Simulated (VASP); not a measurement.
Method: PBE GGA with D3 dispersion (Becke-Johnson damping), VASP's PBE PAW potentials (set 64) (plane waves; VASP 6.6.1).

The input files of a VASP run:

INCAR:
```
ALGO = Normal
EDIFF = 1E-5
EDIFFG = -0.03
ENCUT = 400
GGA = PE
IBRION = 2
ISIF = 4
ISMEAR = 0
IVDW = 12
LASPH = T
LCHARG = F
LMAXMIX = 4
LREAL = F
LWAVE = T
NELM = 100
NELMIN = 4
NSW = 50
PREC = Normal
SIGMA = 0.05
SYSTEM = MoSe2 bilayer
```

**KPOINTS**
```
Automatic
0
Gamma
 12 12 1
0 0 0
```

**POSCAR**
```
MoSe2 bilayer
1
    3.2773484303     0.0000000000     0.0000000000
   -1.6386742152     2.8382674144     0.0000000000
    0.0000000000     0.0000000000    25.3915252361
Mo Se
2 4
Direct
  0.6666670000   0.3333330000   0.3747140000
  0.3333330000   0.6666670000   0.6252860000
  0.3333330000   0.6666670000   0.4393620000
  0.3333330000   0.6666670000   0.3100660000
  0.6666670000   0.3333330000   0.6899340000
  0.6666670000   0.3333330000   0.5606380000
```

POTCAR, in this order: Mo_sv Se (PBE.64 set). Program: vasp_std.

**Question.** Predict the energy per atom (σ→0), dispersion energy.

**Answer.** 
The energy per atom (σ→0) is -7.058 eV/atom and the dispersion energy is -2.470 eV.

OSZICAR:
```
...
DAV:   4    -0.398766965082E+02    0.32198E-06   -0.27565E-05  1079   0.297E-02
   6 F= -.42346479E+02 E0= -.42346479E+02  d E =0.651511E-04
       N       E                     dE             d eps       ncg     rms          rms(c)
DAV:   1    -0.398764423109E+02    0.25452E-03   -0.28983E-02  1178   0.126E+00    0.570E-02
DAV:   2    -0.398765476154E+02   -0.10530E-03   -0.11076E-03  1452   0.211E-01    0.208E-02
DAV:   3    -0.398765454197E+02    0.21957E-05   -0.14676E-05   963   0.256E-02    0.134E-02
DAV:   4    -0.398765458207E+02   -0.40099E-06   -0.12058E-05   722   0.197E-02
   7 F= -.42346617E+02 E0= -.42346617E+02  d E =-.727816E-04
```

The cell is a sheet with vacuum, built from MoSe2 (2H layered).
